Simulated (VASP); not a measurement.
# SiO, self-consistent run: which settings are enough?

SiO, molecule in box, 2 atoms in the cell. LDA; PAW potentials O, Si (LDA set). VASP 6.6.1. The cell is changed on purpose: last atom moved by 0.04 Å along z.

Wanted: energy within 2 meV/atom; forces within 0.01 eV/Å.

What the run is for: forces; Accuracy asked: standard.

POSCAR:
```
SiO
1.0
   11.0000000000      0.0000000000      0.0000000000
    0.0000000000     10.0000000000      0.0000000000
    0.0000000000      0.0000000000     10.0000000000
O Si
1 1
Direct
    0.4429363600      0.5252500000      0.4710000000
    0.5594272700      0.4789500000      0.5398000000
```

The series start from Plane-wave cutoff (eV): 520; Precision mode (PREC): Accurate; Electronic threshold (eV): 1e-6; Bands in all (NBANDS): 15; Projection operators (LREAL): Auto, ROPT -0.00025; Electronic algorithm: ALGO=Normal; Delay and inner steps: defaults; Density mixing: defaults. Each series keeps the choices made before it, and each single choice may use up half of a tolerance.

## Plane-wave cutoff (eV)

| Plane-wave cutoff (eV) | Energy less reference (meV/atom) | Forces, largest deviation (eV/Å) | SCF iterations | Time (s) |
|---|---|---|---|---|
| 400 | -5.7 | 0.003 | 24 | 14 |
| 460 | 2.2 | 0.015 | 22 | 15 |
| 520 | 3.3 | 0.016 | 22 | 25 |
| 600 | 2.2 | 0.013 | 23 | 29 |
| 720 (reference) | 0.0 | 0.000 | 23 | 39 |

Chosen: 720; the next looser run is off by more than half of the tolerance, so convergence isn't shown beyond this value.

## Precision mode (PREC)

| Precision mode (PREC) | Energy less reference (meV/atom) | Forces, largest deviation (eV/Å) | SCF iterations | Time (s) |
|---|---|---|---|---|
| SingleN | 0.0 | 0.006 | 23 | 11 |
| Normal | 0.0 | 0.003 | 23 | 26 |
| Accurate (reference) | 0.0 | 0.000 | 23 | 39 |

Chosen: Normal, the loosest value from which every tighter one stays within half of the tolerance.

## Electronic threshold (eV)

| Electronic threshold (eV) | Energy less reference (meV/atom) | Forces, largest deviation (eV/Å) | SCF iterations | Time (s) |
|---|---|---|---|---|
| 0.001 | 0.3 | 0.002 | 16 | 16 |
| 0.0001 | 0.0 | 0.001 | 19 | 16 |
| 1e-5 | 0.0 | 0.000 | 20 | 16 |
| 1e-6 | 0.0 | 0.000 | 23 | 26 |
| 1e-7 | 0.0 | 0.000 | 27 | 19 |
| 1e-8 (reference) | 0.0 | 0.000 | 28 | 18 |

Chosen: 0.001.

## Bands in all (NBANDS)

| Bands in all (NBANDS) | Energy less reference (meV/atom) | Forces, largest deviation (eV/Å) | SCF iterations | Time (s) |
|---|---|---|---|---|
| 6 | 0.6 | 0.017 | 15 | 8.2 |
| 7 | 1.1 | 0.006 | 14 | 7.8 |
| 9 | 0.0 | 0.003 | 16 | 10 |
| 11 | 0.0 | 0.002 | 16 | 10 |
| 15 | 0.0 | 0.000 | 16 | 16 |
| 25 (reference) | 0.0 | 0.000 | 16 | 16 |

Chosen: 9.

## Projection operators (LREAL)

| Projection operators (LREAL) | Energy less reference (meV/atom) | Forces, largest deviation (eV/Å) | SCF iterations | Time (s) |
|---|---|---|---|---|
| Auto, ROPT -0.005 | -7.0 | 0.189 | 16 | 9.6 |
| Auto, ROPT -0.002 | -3.4 | 0.088 | 16 | 8.7 |
| Auto, ROPT -0.001 | 0.4 | 0.008 | 16 | 9.1 |
| Auto, ROPT -0.0005 | -0.2 | 0.009 | 16 | 9.2 |
| Auto, ROPT -0.00025 | -0.5 | 0.003 | 16 | 10 |
| Auto, ROPT -0.0001 | -0.3 | 0.000 | 16 | 9.1 |
| False (reference) | 0.0 | 0.000 | 16 | 8.6 |

Chosen: Auto, ROPT -0.00025.

## Electronic algorithm

| Electronic algorithm | Energy less reference (meV/atom) | Forces, largest deviation (eV/Å) | SCF iterations | Time (s) |
|---|---|---|---|---|
| ALGO=Normal | 0.0 | 0.000 | 16 | 10 |
| ALGO=Fast | 0.1 | 0.000 | 15 | 9.1 |
| ALGO=VeryFast | 0.1 | 0.005 | 22 | 9.5 |
| ALGO=All ISEARCH=1 | -0.2 | 0.003 | 14 | 8.8 |
| ALGO=All ISEARCH=0 | -0.1 | 0.011 | 15 | 10 |
| ALGO=Damped TIME=0.4 | 0.0 | 0.029 | 18 | 7.8 |
| ALGO=Damped TIME=0.1 | 0.7 | 0.017 | 31 | 12 |

Chosen: ALGO=Normal; no other choice that stays within half of the tolerance saves 30 % of the time.

All of these runs have EDIFF = 0.001, as chosen above.

## Delay and inner steps

| Delay and inner steps | Energy less reference (meV/atom) | Forces, largest deviation (eV/Å) | SCF iterations | Time (s) |
|---|---|---|---|---|
| defaults | 0.0 | 0.000 | 16 | 10 |
| NELMDL=-2 | 1.2 | 0.014 | 14 | 10 |
| NELMDL=-8 | 0.0 | 0.000 | 19 | 12 |
| NELMDL=-12 | 0.0 | 0.000 | 23 | 11 |
| NRMM=2 | 0.0 | 0.000 | 16 | 10 |
| NRMM=6 | 0.0 | 0.000 | 16 | 12 |
| WEIMIN=0.001 | 0.0 | 0.000 | 16 | 13 |

Chosen: defaults.

## Density mixing

| Density mixing | Energy less reference (meV/atom) | Forces, largest deviation (eV/Å) | SCF iterations | Time (s) |
|---|---|---|---|---|
| defaults | 0.0 | 0.000 | 16 | 10 |
| AMIN=0.01 | 0.0 | 0.000 | 16 | 12 |
| AMIX=0.2 AMIN=0.01 | 2.4 | 0.004 | 16 | 12 |
| BMIX=3.0 AMIN=0.01 | 3.5 | 0.001 | 23 | 15 |
| AMIX=0.1 BMIX=0.0001 | -0.3 | 0.005 | 14 | 9.4 |
| MIXPRE=2 | 0.1 | 0.003 | 15 | 12 |
| MAXMIX=-10 | 0.1 | 0.001 | 16 | 12 |
| AMIX=0.6 | 0.2 | 0.007 | 15 | 10 |

Chosen: defaults.

All of these runs have EDIFF = 0.001, as chosen above.

## All choices together

| Input | Energy less reference (meV/atom) | Forces, largest deviation (eV/Å) | Time (s) |
|---|---|---|---|
| the program's defaults (naive) | -3.3 | 0.005 | 3.3 |
| chosen settings | -0.3 | 0.004 | 10 |
| reference settings throughout | 0.0 | 0.000 | 55 |

The chosen settings stay within the tolerance of the reference run, but the reference itself isn't shown to be converged in: Plane-wave cutoff (eV).

Values of the reference run: Forces: 0.502, -0.1783, 0.2652, -0.502, 0.1783, -0.2652 eV/Å.

## The input

INCAR:
```
SYSTEM = SiO
  GGA = CA
  ISMEAR = 0
  SIGMA = 0.03
  LWAVE = .FALSE.
  LCHARG = .FALSE.
  ISIF = 0
  PREC = Normal
  LASPH = .TRUE.
  LREAL = Auto
  ALGO = Normal
  EDIFF = 0.001
  NELM = 120
  GGA_COMPAT = .FALSE.
  ENCUT = 720
  EFERMI = MIDGAP
  NBANDS = 9
  ROPT = -0.00025 -0.00025
```

KPOINTS:
```
k-points
0
Gamma
  1 1 1
```

Commands:
```
cat potpaw_LDA.64/O/POTCAR potpaw_LDA.64/Si/POTCAR > POTCAR
mpirun -np 1 vasp_gam > vasp.out
```

The chosen input took VASP 6.6.1 10 s on 1 core (Intel Xeon 6975P-C (Granite Rapids)), a shared host.

## An input that fails: damping step far too long

The electronic loop stops at its limit of 67 steps.

Changes against the starting input:
```
- ALGO = Normal
- NELM = 120
+ ALGO = Damped
+ NELM = 67
+ TIME = 2.0
```
